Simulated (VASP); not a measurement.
Data:

```
CELL_PARAMETERS angstrom
      0.00000     2.75183     2.75183
      2.75183     0.00000     2.75183
      2.75183     2.75183     0.00000
ATOMIC_POSITIONS crystal
  Mg 0.00000 0.00000 0.00000
  Se 0.50000 0.50000 0.50000
```

All values below come from PBE GGA, VASP's PBE PAW potentials (set 64) (plane waves; VASP 6.6.1). Settings: 400 eV cut-off, 15×15×15 Γ-centred mesh, Gaussian smearing of 0.010 eV, potentials Mg Se.

Question: What does the run give for the energy per atom (σ→0)?

Answer: 
```yaml
energy per atom (σ→0): -3.745 eV/atom
```

The compound is MgSe in the rock salt structure. It was relaxed first.
